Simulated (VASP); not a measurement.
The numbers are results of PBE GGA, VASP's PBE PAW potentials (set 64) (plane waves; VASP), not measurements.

A VASP calculation is set up with these files.

POSCAR:
```
PbO2
1
    5.0687934908    -0.0000000000     0.0000000000
   -0.0000000000     5.0687934908     0.0000000000
    0.0000000000     0.0000000000     3.4552715652
Pb O
2 4
Direct
  1.0000000000   1.0000000000   0.0000000000
  0.5000000000   0.5000000000   0.5000000000
  0.3077796410   0.3077796410   0.0000000000
  0.8077796410   0.1922203590   0.5000000000
  0.1922203590   0.8077796410   0.5000000000
  0.6922203590   0.6922203590   1.0000000000
```

**INCAR**
```
# general
SYSTEM  = PbO2
PREC    = Accurate
ENCUT   = 520
LREAL   = .FALSE.
LASPH   = .TRUE.

# electronic loop
EDIFF   = 1E-7
NELM    = 100
ALGO    = Normal
LMAXMIX = 4

# smearing
ISMEAR  = -5

# functional
GGA     = PE

# ions
ISIF    = 2

# output
LWAVE   = .FALSE.
LCHARG  = .TRUE.
LORBIT  = 11
NEDOS   = 601

# other
LEFG    = .TRUE.
```

File KPOINTS:
```
Automatic
0
gamma
5 5 7
```

POTCAR, in this order: Pb_d O (PBE.64 set). Program: vasp_std.

The resulting files:

### OUTCAR
```
 ion  position               nearest neighbor table
   1  0.000  0.000  0.000-   3 2.21   6 2.21   5 2.21   4 2.21   4 2.21   5 2.21   2 3.98   2 3.98
                             2 3.98   2 3.98   2 3.98   2 3.98   2 3.98   2 3.98
   2  0.500  0.500  0.500-   4 2.21   5 2.21   3 2.21   6 2.21   3 2.21   6 2.21   1 3.98   1 3.98
                             1 3.98   1 3.98   1 3.98   1 3.98   1 3.98   1 3.98
   3  0.308  0.308  0.000-   1 2.21   2 2.21   2 2.21
   4  0.808  0.192  0.500-   2 2.21   1 2.21   1 2.21
   5  0.192  0.808  0.500-   2 2.21   1 2.21   1 2.21
   6  0.692  0.692  0.000-   1 2.21   2 2.21   2 2.21
  LATTYP: Found a simple tetragonal cell.
 ALAT       =     5.0687934908
 C/A-ratio  =     0.6816753477
 Subroutine PRICEL returns:
 Original cell was already a primitive cell.
 Subroutine GETGRP returns: Found 16 space group operations
The static configuration has the point symmetry D_2h.
 The point group associated with its full space group is D_4h.
The dynamic configuration has the point symmetry D_2h.
 Subroutine INISYM returns: Found 16 space group operations
 Subroutine IBZKPT returns following result:
 Found     24 irreducible k-points:

 Following reciprocal coordinates:
            Coordinates               Weight
  0.000000  0.000000  0.000000      1.000000
...
```

OSZICAR:
```
       N       E                     dE             d eps       ncg     rms          rms(c)
DAV:   1     0.682868741301E+03    0.68287E+03   -0.26497E+04  1488   0.201E+03
DAV:   2     0.578415482891E+02   -0.62503E+03   -0.60550E+03  1628   0.544E+02
DAV:   3    -0.338101140280E+02   -0.91652E+02   -0.89934E+02  1947   0.227E+02
DAV:   4    -0.373768776207E+02   -0.35668E+01   -0.35510E+01  1811   0.499E+01
DAV:   5    -0.375058219592E+02   -0.12894E+00   -0.12889E+00  2039   0.893E+00    0.139E+01
DAV:   6    -0.319030680178E+02    0.56028E+01   -0.26345E+01  2317   0.556E+01    0.472E+00
DAV:   7    -0.318998400630E+02    0.32280E-02   -0.17603E+00  1818   0.109E+01    0.277E+00
DAV:   8    -0.318949240335E+02    0.49160E-02   -0.48693E-01  2335   0.647E+00    0.120E+00
DAV:   9    -0.318658196991E+02    0.29104E-01   -0.12290E-01  2408   0.419E+00    0.138E-01
DAV:  10    -0.318676539088E+02   -0.18342E-02   -0.11214E-02  1684   0.629E-01    0.113E-01
DAV:  11    -0.318676159250E+02    0.37984E-04   -0.34357E-04  2342   0.205E-01    0.467E-02
DAV:  12    -0.318675956126E+02    0.20312E-04   -0.85340E-05  2093   0.607E-02    0.111E-02
DAV:  13    -0.318675955797E+02    0.32929E-07   -0.53597E-06  2136   0.204E-02    0.308E-03
DAV:  14    -0.318675951704E+02    0.40921E-06   -0.18424E-06  2147   0.196E-02    0.218E-03
DAV:  15    -0.318675952897E+02   -0.11929E-06   -0.29925E-07  1584   0.451E-03    0.758E-04
DAV:  16    -0.318675955007E+02   -0.21099E-06   -0.34704E-08  1080   0.175E-03    0.240E-04
DAV:  17    -0.318675955635E+02   -0.62782E-07   -0.21216E-08  1115   0.129E-03
   1 F= -.31867596E+02 E0= -.31867596E+02  d E =0.000000E+00
```

OUTCAR:
```
------------------------ aborting loop because EDIFF is reached ----------------------------------------
  FORCE on cell =-STRESS in cart. coord.  units (eV):
  Direction    XX          YY          ZZ          XY          YZ          ZX
  --------------------------------------------------------------------------------------
  Total        0.1359042      0.1359042     -0.1300809      0.0000000      0.0000000      0.0000000
  in kB        2.4527437      2.4527437     -2.3476466      0.0000000      0.0000000      0.0000000
  external PRESSURE =       0.8526136 kB  Pullay stress =       0.0000000 kB
  volume of cell :       88.78
      direct lattice vectors                 reciprocal lattice vectors
     5.068793491  0.000000000  0.000000000     0.197285607  0.000000000  0.000000000
     0.000000000  5.068793491  0.000000000     0.000000000  0.197285607  0.000000000
     0.000000000  0.000000000  3.455271565     0.000000000  0.000000000  0.289412853
 POSITION                                       TOTAL-FORCE (eV/Angst)
 -----------------------------------------------------------------------------------
      0.00000      0.00000      0.00000         0.000000      0.000000     -0.000000
      2.53440      2.53440      1.72764         0.000000      0.000000     -0.000000
      1.56007      1.56007      0.00000         0.012103      0.012103      0.000000
      4.09447      0.97433      1.72764         0.012103     -0.012103     -0.000000
      0.97433      4.09447      1.72764        -0.012103      0.012103     -0.000000
      3.50872      3.50872      0.00000        -0.012103     -0.012103     -0.000000
 -----------------------------------------------------------------------------------
    total drift:                               -0.000000      0.000000     -0.000000
  FREE ENERGIE OF THE ION-ELECTRON SYSTEM (eV)
  ---------------------------------------------------
  free  energy   TOTEN  =       -31.8675955635 eV

  energy  without entropy=      -31.8675955635  energy(sigma->0) =      -31.86759556

 total charge

# of ion       s       p       d       tot
------------------------------------------
    1        1.052   0.734  10.008  11.794
    2        1.052   0.734  10.008  11.794
    3        1.580   3.365   0.000   4.945
    4        1.580   3.365   0.000   4.945
    5        1.580   3.365   0.000   4.945
    6        1.580   3.365   0.000   4.945
--------------------------------------------------
tot          8.425  14.928  20.017  43.370

 Electric field gradients after diagonalization (V/A^2)
 (convention: |V_zz| > |V_xx| > |V_yy|)
----------------------------------------------------------------------
 ion       V_xx      V_yy      V_zz     asymmetry (V_yy - V_xx)/ V_zz
----------------------------------------------------------------------
   1     113.163     3.511  -116.674       0.940
   2     113.163     3.511  -116.674       0.940
   3      79.365    55.813  -135.178       0.174
   4      79.365    55.813  -135.178       0.174
   5      79.365    55.813  -135.178       0.174
   6      79.365    55.813  -135.178       0.174
```
(Selected blocks of OUTCAR.)

The compound is PbO2 in the rutile structure. It was relaxed first, which changed the volume by +6 %.
